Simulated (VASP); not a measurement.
A convergence study with VASP on WS₂ (space group no. 194 when undisturbed): a few settings are varied, all else stays as given below, so the limit is that of these other settings. One atom is moved off its site, so that forces are finite.

```
WS2
1.0
    1.57028    -2.71980     0.00000
    1.57028     2.71980     0.00000
    0.00000     0.00000    12.28304
W S
2 4
Direct
  0.33333   0.66667   0.25407
  0.66667   0.33333   0.75000
  0.33333   0.66667   0.87800
  0.66667   0.33333   0.37800
  0.66667   0.33333   0.12200
  0.33333   0.66667   0.62200
```

The numbers are results of PBE GGA, VASP's PBE PAW potentials (set 64) (plane waves; VASP 6.6.1), not measurements. E is the energy extrapolated to zero smearing, not the free energy. The last row used: 300 eV cut-off, 9×9×2 Γ-centred mesh, Fermi-Dirac smearing of 0.020 eV, potentials W_sv S.

```tsv
setting	E (eV/atom)	pressure (GPa)	largest force (eV/Å)	irreducible k-points
SIGMA = 1.0	-7.6703	12.41	1.397	24
SIGMA = 0.5	-7.8115	6.40	1.464	24
SIGMA = 0.2	…	…	…	24
SIGMA = 0.1	-7.8542	5.27	1.676	24
SIGMA = 0.02	-7.8542	5.27	…	24
```

Question: Some entries are withheld; supply them.

Answer: 
- SIGMA = 0.2, E (eV/atom): -7.8532
- SIGMA = 0.2, pressure (GPa): 5.28
- SIGMA = 0.2, largest force (eV/Å): 1.665
- SIGMA = 0.02, largest force (eV/Å): 1.677

VASP warned of too few bands at SIGMA = 1.0; SIGMA = 0.5.

Left out are rungs that failed or repeat a setting and relaxations that didn't move; long series are thinned to 24 rows.

The structure is a typed WS2 crystal (space group no. 194). The cell was not relaxed at this level, it is distorted from the ideal structure.
